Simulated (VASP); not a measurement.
# AcN (Pm-3m) in VASP: further runs

Runs on AcN. Level: PBE. Tasks: single point.

All numbers are computed with VASP 6.6.1; they aren't measurements. Logs are shortened: lines on timing, memory, paths and dates and some standing lists are left out, and cuts for length are marked.

## 1. The cell of the first run

It takes space group Pm-3m (No. 221, cubic). Conventional cell: a = 3.323 Å, b = 3.323 Å, c = 3.323 Å, α = 90.00°, β = 90.00°, γ = 90.00°. Ac (site symmetry m-3m) has 8 N at 2.88 Å and 6 Ac at 3.32 Å within 3.8 Å. N (site symmetry m-3m) has 8 Ac at 2.88 Å and 6 N at 3.32 Å within 3.8 Å.

## 2. Single point, PBE (18.35 Å³/atom)

File INCAR:

```
PREC     = Accurate       # precision mode
ENCUT    = 600            # plane-wave cutoff, eV
EDIFF    = 1E-6           # SCF threshold, eV
ISMEAR   = 0              # smearing method
SIGMA    = 0.05           # smearing width, eV
LREAL    = False          # projectors in reciprocal space
LASPH    = True           # aspherical terms in the spheres
NELM     = 200            # most SCF steps
ALGO     = Normal         # electronic algorithm
ISIF     = 2              # what is computed and relaxed
LWAVE    = False          # write WAVECAR
LCHARG   = False          # write CHGCAR
GGA      = PE             # functional
NBANDS   = 15             # bands
GGA_COMPAT= False        
LMAXMIX  = 6              # l up to which the mixer works
```

File KPOINTS:

```
Automatic mesh
0
Gamma
  10 10 10
```

File POSCAR:

```
AcN
1.0
    3.3233136414      0.0000000000      0.0000000000
    0.0000000000      3.3233136414      0.0000000000
    0.0000000000      0.0000000000      3.3233136414
Ac N
1 1
Direct
    0.0000000000      0.0000000000      0.0000000000
    0.5000000000      0.5000000000      0.5000000000
```

Potentials or basis: VASP PAW PBE potentials, release 64 (Ac, N).

On the command line:

```sh
$ cat potpaw_PBE.64/Ac/POTCAR potpaw_PBE.64/N/POTCAR > POTCAR
$ mpirun -np 1 vasp_std > vasp.out
```

OUTCAR:

```text
PREC = Accurate
   ENCUT = 600
   EDIFF = 1E-6
   ISMEAR = 0
   LREAL = False
   LASPH = True
   NELM = 200
   ISIF = 2
   GGA = PE

 ion  position               nearest neighbor table
   1  0.000  0.000  0.000-
   2  0.500  0.500  0.500-

  LATTYP: Found a simple cubic cell.
 ALAT       =     3.3233136414

  Lattice vectors:

 A1 = (   3.3233136414,   0.0000000000,   0.0000000000)
 A2 = (   0.0000000000,   3.3233136414,   0.0000000000)
 A3 = (   0.0000000000,   0.0000000000,   3.3233136414)

Analysis of symmetry for initial positions (statically):
=====================================================================
 Subroutine PRICEL returns:
 Original cell was already a primitive cell.

 Routine SETGRP: Setting up the symmetry group for a
 simple cubic supercell.

 Subroutine GETGRP returns: Found 48 space group operations
 (whereof 48 operations were pure point group operations)
 out of a pool of 48 trial point group operations.

The static configuration has the point symmetry O_h .

Analysis of symmetry for dynamics (positions and initial velocities):
=====================================================================
 Subroutine PRICEL returns:
 Original cell was already a primitive cell.

 Routine SETGRP: Setting up the symmetry group for a
 simple cubic supercell.

 Subroutine GETGRP returns: Found 48 space group operations
 (whereof 48 operations were pure point group operations)
 out of a pool of 48 trial point group operations.

The dynamic configuration has the point symmetry O_h .

 Subroutine INISYM returns: Found 48 space group operations
 (whereof 48 operations are pure point group operations),
 and found     1 'primitive' translations

----------------------------------------------------------------------------------------

                                     Primitive cell

  volume of cell :      36.7041

  direct lattice vectors                    reciprocal lattice vectors
     3.323313641  0.000000000  0.000000000     0.300904491  0.000000000  0.000000000
     0.000000000  3.323313641  0.000000000     0.000000000  0.300904491  0.000000000
     0.000000000  0.000000000  3.323313641     0.000000000  0.000000000  0.300904491

  length of vectors
     3.323313641  3.323313641  3.323313641     0.300904491  0.300904491  0.300904491

  position of ions in fractional coordinates (direct lattice)
     0.000000000  0.000000000  0.000000000
     0.500000000  0.500000000  0.500000000

  ion indices of the primitive-cell ions
   primitive index   ion index
                 1           1
                 2           2

----------------------------------------------------------------------------------------

 KPOINTS: Automatic mesh

Automatic generation of k-mesh.
 Grid dimensions read from file:
 generate k-points for:   10   10   10

 Generating k-lattice:

  Cartesian coordinates                     Fractional coordinates (reciprocal lattice)
     0.030090449  0.000000000  0.000000000     0.100000000  0.000000000  0.000000000
     0.000000000  0.030090449  0.000000000     0.000000000  0.100000000  0.000000000
     0.000000000  0.000000000  0.030090449     0.000000000  0.000000000  0.100000000

  Length of vectors
     0.030090449  0.030090449  0.030090449

  Shift w.r.t. Gamma in fractional coordinates (k-lattice)
     0.000000000  0.000000000  0.000000000

 Subroutine IBZKPT returns following result:
 ===========================================

 Found     56 irreducible k-points:

 Following reciprocal coordinates:
            Coordinates               Weight
  0.000000  0.000000  0.000000      1.000000
  0.100000  0.000000  0.000000      6.000000
  0.200000  0.000000  0.000000      6.000000
  0.300000  0.000000  0.000000      6.000000
  0.400000  0.000000  0.000000      6.000000
  0.500000  0.000000  0.000000      3.000000
[... 16 lines left out ...]
  0.200000  0.100000  0.100000     24.000000
  0.300000  0.100000  0.100000     24.000000
 [... further k-points ...]
   k-points           NKPTS =     56   k-points in BZ     NKDIM =     56   number of bands    NBANDS=     15
   number of dos      NEDOS =    301   number of ions     NIONS =      2
   total plane-waves  NPLWV =  21952
   dimension x,y,z NGX =    28 NGY =   28 NGZ =   28
   dimension x,y,z NGXF=    56 NGYF=   56 NGZF=   56
   ions per type =               1   1
   NGX,Y,Z   is equivalent  to a cutoff of  14.01, 14.01, 14.01 a.u.
   NGXF,Y,Z  is equivalent  to a cutoff of  28.01, 28.01, 28.01 a.u.
 SYSTEM =  unknown system
   PREC   = accura    normal or accurate (medium, high low for compatibility)
   ISTART =      0    job   : 0-new  1-cont  2-samecut
   ICHARG =      2    charge: 1-file 2-atom 10-const
   ISPIN  =      1    spin polarized calculation?
   LNONCOLLINEAR =      F non collinear calculations
   LSORBIT =      F    spin-orbit coupling
   LASPH  =      T    aspherical Exc in radial PAW
   ENCUT  =  600.0 eV  44.10 Ry    6.64 a.u.   6.64  6.64  6.64*2*pi/ulx,y,z
   NELM   =    200;   NELMIN=  2; NELMDL= -5     # of ELM steps
   EDIFF  = 0.1E-05   stopping-criterion for ELM
   LREAL  =      F    real-space projection
   EDIFFG = 0.1E-04   stopping-criterion for IOM
   NSW    =      0    number of steps for IOM
   IBRION =     -1    ionic relax: 0-MD 1-quasi-New 2-CG
   NFREE  =      0    steps in history (QN), initial steepest desc. (CG)
   ISIF   =      2    stress and relaxation
   ISYM   =      2    0-nonsym 1-usesym 2-fastsym
   POTIM  = 0.5000    time-step for ionic-motion
   TEBEG  =    0.0;   TEEND  =   0.0 temperature during run
   PSTRESS=    0.0 pullay stress
   NELECT =      16.0000    total number of electrons
   NUPDOWN=      -1.0000    fix difference up-down
   EMIN   =  10.00;   EMAX   =-10.00  energy-range for DOS
   EFERMI =   0.00;   METHOD = LEGACY
   ISMEAR =     0;   SIGMA  =   0.05  broadening in eV -4-tet -1-fermi 0-gaus
   EFERMI_NEDOS =   21; number of points for ismear=-14 and -15
   IALGO  =     38    algorithm
   IMIX   =      4    mixing-type and parameters
     AMIX     =   0.40;   BMIX     =  1.00
     AMIX_MAG =   1.60;   BMIX_MAG =  1.00
  volume/ion in A,a.u.               =      18.35       123.85
  Fermi-wavevector in a.u.,A,eV,Ry     =   1.241300  2.345717 20.964213  1.540826
  Thomas-Fermi vector in A             =   2.375704
   LORBIT       =      0    0 simple, 1 ext, 2 COOP (PROOUT), +10 PAW based schemes
   GGA     = PE    functional components
   LHFCALC =     F    Hartree Fock is set to
   AEXX    =    0.0000 exact exchange contribution
   IVDW    =     0    specifies the selected vdW correction
   LEPSILON=     F    determine dielectric tensor
   LRPA    =     F    only Hartree local field effects (RPA)
 non-spin polarized calculation
 Gauss-broadening in eV      SIGMA  =   0.05
  energy-cutoff  :      600.00
  volume of cell :       36.70
 maximum number of plane-waves:      1246
 NGX is ok and might be reduce to    28
   NGX = 13   NGY = 13   NGZ = 13

 number of electron      15.9999998 magnetization

 Free energy of the ion-electron system (eV)
  ---------------------------------------------------
  ext. energy  EPLUGINS =         0.00000000
  ---------------------------------------------------
  free energy    TOTEN  =       -13.35238535 eV

  energy without entropy =      -13.35198695  energy(sigma->0) =      -13.35218615

 E-fermi :   8.1843     XC(G=0): -11.4308

 val. band max:        8.1366349812   @ k =   0.1000   0.1000   0.0000
 cond. band min:       8.2158182471   @ k =   0.1000   0.0000   0.0000
 fundamental gap:      0.0791832659
 Fermi energy:         8.1842781817

 k-point     1 :       0.0000    0.0000    0.0000
  band No.  band energies     occupation
      1     -26.6409      2.00000
      2      -5.1663      2.00000
      3      -5.1663      2.00000
      4      -5.1663      2.00000
      5      -4.2245      2.00000
      6       7.8194      2.00000
      7       7.8194      2.00000
      8       8.3122      0.00030
      9       8.3122      0.00030
     10       8.3122      0.00030
     11      11.6830      0.00000
     12      13.7905      0.00000
     13      13.7905      0.00000
     14      13.7905      0.00000
     15      15.5467      0.00000

 k-point     2 :       0.1000    0.0000    0.0000
  band No.  band energies     occupation
      1     -26.6168      2.00000
      2      -5.8387      2.00000
      3      -5.1305      2.00000
      4      -5.1305      2.00000
      5      -3.7328      2.00000
      6       7.5459      2.00000
      7       7.8966      2.00000
      8       8.2158      0.37235
      9       8.2158      0.37235
     10       8.5168      0.00000
     11      12.3140      0.00000
     12      13.6207      0.00000
     13      13.7677      0.00000
     14      13.7677      0.00000
     15      15.4612      0.00000

 k-point     3 :       0.2000    0.0000    0.0000
  band No.  band energies     occupation
      1     -26.5528      2.00000
      2      -6.8629      2.00000
      3      -5.0347      2.00000
      4      -5.0347      2.00000
      5      -3.1306      2.00000
      6       6.5169      2.00000
      7       7.9521      2.00000
      8       7.9521      2.00000
      9       8.1184      1.93752
     10       9.7582      0.00000
     11      13.1625      0.00000
     12      13.6185      0.00000
     13      13.7620      0.00000
     14      13.7620      0.00000
     15      15.2848      0.00000
[... 343 lines left out ...]
 k-point    23 :       0.2000    0.1000    0.1000
  band No.  band energies     occupation
      1     -26.5054      2.00000
      2      -6.8011      2.00000
      3      -5.5309      2.00000
      4      -5.3255      2.00000
      5      -2.7708      2.00000
      6       6.4721      2.00000
      7       7.5807      2.00000
      8       7.8734      2.00000
      9       8.9418      0.00000
     10       9.9719      0.00000
     11      13.1308      0.00000
     12      13.1654      0.00000
     13      13.9934      0.00000
     14      14.0743      0.00000
     15      14.8473      0.00000

 k-point    24 :       0.3000    0.1000    0.1000
  band No.  band energies     occupation
      1     -26.4250      2.00000
      2      -7.6459      2.00000
      3      -5.3713      2.00000
      4      -5.1965      2.00000
      5      -2.5496      2.00000
      6       5.7779      2.00000
      7       7.1969      2.00000
      8       7.7989      2.00000
      9       9.1787      0.00000
     10      11.4097      0.00000
     11      12.8168      0.00000
     12      13.1406      0.00000
     13      14.0503      0.00000
     14      14.2873      0.00000
     15      15.1180      0.00000

 [... further k-points ...]

------------------------ aborting loop because EDIFF is reached ----------------------------------------

  FORCE on cell =-STRESS in cart. coord.  units (eV):
  Direction    XX          YY          ZZ          XY          YZ          ZX
  --------------------------------------------------------------------------------------
  -------------------------------------------------------------------------------------
  Total       -0.4789937     -0.4789937     -0.4789937      0.0000000     -0.0000000      0.0000000
  in kB      -20.9086699    -20.9086699    -20.9086699      0.0000000     -0.0000000      0.0000000
  external PRESSURE =     -20.9086699 kB  Pullay stress =       0.0000000 kB

 VOLUME and BASIS-vectors are now :
 -----------------------------------------------------------------------------
  energy-cutoff  :      600.00
  volume of cell :       36.70
      direct lattice vectors                 reciprocal lattice vectors
     3.323313641  0.000000000  0.000000000     0.300904491  0.000000000  0.000000000
     0.000000000  3.323313641  0.000000000     0.000000000  0.300904491  0.000000000
     0.000000000  0.000000000  3.323313641     0.000000000  0.000000000  0.300904491

 POSITION                                       TOTAL-FORCE (eV/Angst)
 -----------------------------------------------------------------------------------
      0.00000      0.00000      0.00000         0.000000      0.000000      0.000000
      1.66166      1.66166      1.66166         0.000000      0.000000      0.000000
 -----------------------------------------------------------------------------------
    total drift:                                0.000000      0.000000      0.000000

  FREE ENERGIE OF THE ION-ELECTRON SYSTEM (eV)
  ---------------------------------------------------
  free  energy   TOTEN  =       -13.3523853486 eV

  energy  without entropy=      -13.3519869471  energy(sigma->0) =      -13.35218615
```

Run time: 21 s. Hardware: 1 thread of Intel Xeon Platinum 8488C (Sapphire Rapids), shared host; peak memory 0.2 GiB.

Results:

* Free energy: -13.3524 eV
* Pressure: -2.1 GPa
* Band gap on the k mesh: zero (bands 8 and 9 overlap by 0.19 eV)

Caveat: spin-orbit coupling is left out, which moves the levels of the heavy elements.

## 3. Single point, PBE (18.71 Å³/atom)

This run uses another cell than the first one, of 18.71 Å³/atom.

File INCAR:

```
  PREC = Accurate
  ENCUT = 600
  EDIFF = 1E-6
  ISMEAR = 0
  SIGMA = 0.05
  LREAL = F
  LASPH = T
  NELM = 200
  ALGO = Normal
  ISIF = 2
  LWAVE = F
  LCHARG = F
  GGA = PE
  NBANDS = 15
  GGA_COMPAT = F
  LMAXMIX = 6
```

KPOINTS is that of step 2.

File POSCAR:

```
AcN
1.0
    3.3448942048      0.0000000000      0.0000000000
    0.0000000000      3.3448942048      0.0000000000
    0.0000000000      0.0000000000      3.3448942048
Ac N
1 1
Direct
    0.0000000000      0.0000000000      0.0000000000
    0.5000000000      0.5000000000      0.5000000000
```

Potentials or basis: VASP PAW PBE potentials, release 64 (Ac, N).

On the command line:

```sh
$ cat potpaw_PBE.64/Ac/POTCAR potpaw_PBE.64/N/POTCAR > POTCAR
$ mpirun -np 1 vasp_std > vasp.out
```

Run time: 22 s. Hardware: 1 thread of Intel Xeon Platinum 8488C (Sapphire Rapids), shared host; peak memory 0.2 GiB.

It converged, with:

```yaml
Free_energy: -13.3393 eV
Pressure: -3.9 GPa
Band_gap_on_the_k_mesh: zero (bands 8 and 9 overlap by 0.17 eV)
```

Levels at points of the mesh, in eV from the Fermi level:
```tsv
k point	band 5	band 6	band 7	band 8	band 9	band 10	band 11	band 12
(0.00, 0.00, 0.00)	-12.35	-0.34	-0.34	0.12	0.12	0.12	3.28	5.56
(0.50, 0.00, 0.00)	-10.42	-3.61	-0.94	-0.94	0.77	3.58	4.98	5.86
(0.50, 0.50, 0.00)	-11.96	-0.92	-0.92	-0.28	1.24	2.55	5.04	5.04
(0.50, 0.50, 0.50)	-11.39	-3.82	-3.82	-3.82	5.99	5.99	5.99	6.68
```

Caveat: the cell stands under tension; spin-orbit coupling is left out, which moves the levels of the heavy elements.

The gap in the log of VASP goes by the Fermi energy; the results here count the filled bands.